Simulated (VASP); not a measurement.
All values below come from PBE GGA, VASP's PBE PAW potentials (set 64) (plane waves; VASP).

A VASP calculation is set up with these files.

KPOINTS:
```
kpoints
0
G
  3 3 3
0 0 0
```

**INCAR**
```
SYSTEM = CdIn2S4
PREC = Accurate
ENCUT = 400
EDIFF = 1E-6
NELM = 100
ALGO = Normal
LREAL = Auto
LASPH = .TRUE.
ISMEAR = 0
SIGMA = 0.05
GGA = PE
LMAXMIX = 4
LWAVE = .FALSE.
LCHARG = .FALSE.
IBRION = 2
ISIF = 3
NSW = 60
EDIFFG = -0.02
```

### POSCAR
```
CdIn2S4
1
   -0.0000000000     5.5064479130     5.5064479130
    5.5064479130     0.0000000000     5.5064479130
    5.5064479130     5.5064479130     0.0000000000
Cd In S
2 4 8
Direct
  0.0000000000   1.0000000000   0.0000000000
  0.2500000000   0.2500000000   0.2500000000
  0.6250000000   0.1250000000   0.6250000000
  0.1250000000   0.6250000000   0.6250000000
  0.6250000000   0.6250000000   0.1250000000
  0.6250000000   0.6250000000   0.6250000000
  0.3849166643   0.8452500070   0.3849166643
  0.4047499930   0.8650833357   0.8650833357
  0.3849166643   0.3849166643   0.8452500070
  0.8650833357   0.4047499930   0.8650833357
  0.3849166643   0.3849166643   0.3849166643
  0.8650833357   0.8650833357   0.8650833357
  0.8452500070   0.3849166643   0.3849166643
  0.8650833357   0.8650833357   0.4047499930
```

POTCAR, in this order: Cd In_d S (PBE.64 set). Program: vasp_std.

Output

File OSZICAR:
```
       N       E                     dE             d eps       ncg     rms          rms(c)
DAV:   1     0.122313150538E+04    0.12231E+04   -0.47398E+04   592   0.152E+03
DAV:   2     0.149098016548E+03   -0.10740E+04   -0.10402E+04   608   0.431E+02
DAV:   3    -0.408162701789E+02   -0.18991E+03   -0.18239E+03   684   0.189E+02
DAV:   4    -0.560817715507E+02   -0.15266E+02   -0.15059E+02   720   0.510E+01
DAV:   5    -0.567700458171E+02   -0.68827E+00   -0.68634E+00   808   0.114E+01    0.183E+01
DAV:   6    -0.531446402406E+02    0.36254E+01   -0.70580E+00   832   0.284E+01    0.126E+01
DAV:   7    -0.530961501784E+02    0.48490E-01   -0.45818E+00   824   0.833E+00    0.585E+00
DAV:   8    -0.530932634312E+02    0.28867E-02   -0.79859E-01   774   0.636E+00    0.189E+00
DAV:   9    -0.530747554084E+02    0.18508E-01   -0.10240E-01   824   0.296E+00    0.461E-01
DAV:  10    -0.530764768826E+02   -0.17215E-02   -0.11211E-02   676   0.463E-01    0.235E-01
DAV:  11    -0.530766743149E+02   -0.19743E-03   -0.14618E-03   864   0.243E-01    0.128E-01
DAV:  12    -0.530769410833E+02   -0.26677E-03   -0.40418E-04   648   0.766E-02    0.483E-02
DAV:  13    -0.530769762902E+02   -0.35207E-04   -0.59762E-05   856   0.479E-02    0.496E-02
DAV:  14    -0.530769723732E+02    0.39170E-05   -0.27857E-05   720   0.370E-02    0.208E-02
DAV:  15    -0.530769731101E+02   -0.73689E-06   -0.46818E-06   616   0.103E-02
   1 F= -.53076973E+02 E0= -.53076973E+02  d E =-.530770E+02
       N       E                     dE             d eps       ncg     rms          rms(c)
DAV:   1    -0.530783746261E+02   -0.14023E-02   -0.65115E-02   730   0.172E+00    0.304E-01
DAV:   2    -0.530776176153E+02    0.75701E-03   -0.45457E-03   816   0.521E-01    0.917E-02
DAV:   3    -0.530774587084E+02    0.15891E-03   -0.45766E-04   784   0.168E-01    0.532E-02
DAV:   4    -0.530774296527E+02    0.29056E-04   -0.69887E-05   864   0.638E-02    0.155E-02
DAV:   5    -0.530774221347E+02    0.75179E-05   -0.65707E-06   744   0.224E-02    0.804E-03
DAV:   6    -0.530774194879E+02    0.26469E-05   -0.12840E-06   368   0.637E-03    0.352E-03
DAV:   7    -0.530774187071E+02    0.78079E-06   -0.32506E-07   352   0.369E-03
   2 F= -.53077419E+02 E0= -.53077419E+02  d E =-.445597E-03
```

### OUTCAR
```
------------------------ aborting loop because EDIFF is reached ----------------------------------------
  FORCE on cell =-STRESS in cart. coord.  units (eV):
  Direction    XX          YY          ZZ          XY          YZ          ZX
  --------------------------------------------------------------------------------------
  Total       -0.0854164     -0.0854164     -0.0854164     -0.0000000      0.0000000     -0.0000000
  in kB       -0.4093873     -0.4093873     -0.4093873     -0.0000000      0.0000000     -0.0000000
  external PRESSURE =      -0.4093873 kB  Pullay stress =       0.0000000 kB
  volume of cell :      334.29
      direct lattice vectors                 reciprocal lattice vectors
     0.000000000  5.508446486  5.508446486    -0.090769694  0.090769694  0.090769694
     5.508446486  0.000000000  5.508446486     0.090769694 -0.090769694  0.090769694
     5.508446486  5.508446486 -0.000000000     0.090769694  0.090769694 -0.090769694
 POSITION                                       TOTAL-FORCE (eV/Angst)
 -----------------------------------------------------------------------------------
      0.00000      0.00000      0.00000         0.000000      0.000000      0.000000
      2.75422      2.75422      2.75422         0.000000      0.000000      0.000000
      4.13133      6.88556      4.13133         0.000000      0.000000      0.000000
      6.88556      4.13133      4.13133         0.000000      0.000000      0.000000
      4.13133      4.13133      6.88556         0.000000      0.000000      0.000000
      6.88556      6.88556      6.88556         0.000000      0.000000      0.000000
      6.77747      4.23942      6.77747         0.006644     -0.006644      0.006644
      9.53169      6.99365      6.99365         0.006644     -0.006644     -0.006644
      6.77747      6.77747      4.23942         0.006644      0.006644     -0.006644
      6.99365      9.53169      6.99365        -0.006644      0.006644     -0.006644
      4.23942      4.23942      4.23942        -0.006644     -0.006644     -0.006644
      9.53169      9.53169      9.53169         0.006644      0.006644      0.006644
      4.23942      6.77747      6.77747        -0.006644      0.006644      0.006644
      6.99365      6.99365      9.53169        -0.006644     -0.006644      0.006644
 -----------------------------------------------------------------------------------
    total drift:                               -0.000000     -0.000000     -0.000000
  FREE ENERGIE OF THE ION-ELECTRON SYSTEM (eV)
  ---------------------------------------------------
  free  energy   TOTEN  =       -53.0774187071 eV

  energy  without entropy=      -53.0774187071  energy(sigma->0) =      -53.07741871

 reached required accuracy - stopping structural energy minimisation
```
(Selected blocks of OUTCAR.)

CONTCAR:
```
CdIn2S4
   1.00000000000000
     0.0000000000000000    5.5084464855216266    5.5084464855216266
     5.5084464855216266    0.0000000000000000    5.5084464855216266
     5.5084464855216266    5.5084464855216266   -0.0000000000000000
  Cd              In              S
     2     4     8
Direct
     0.0000000000000000    0.0000000000000000    0.0000000000000000
     0.2500000000000000    0.2500000000000000    0.2500000000000000
     0.6250000000000000    0.1250000000000000    0.6250000000000000
     0.1250000000000000    0.6250000000000000    0.6250000000000000
     0.6250000000000000    0.6250000000000000    0.1250000000000000
     0.6250000000000000    0.6250000000000000    0.6250000000000000
     0.3848111478282919    0.8455665564151226    0.3848111478282919
     0.4044334435848774    0.8651888521717082    0.8651888521717082
     0.3848111478282919    0.3848111478282919    0.8455665564151226
     0.8651888521717082    0.4044334435848774    0.8651888521717082
     0.3848111478282919    0.3848111478282919    0.3848111478282919
     0.8651888521717082    0.8651888521717082    0.8651888521717082
     0.8455665564151226    0.3848111478282919    0.3848111478282919
     0.8651888521717082    0.8651888521717082    0.4044334435848774
```

The compound is CdIn2S4 in the spinel structure. This run relaxes it. Symmetry was kept, so distortions that lower it aren't found. The start is the result of an earlier pass.
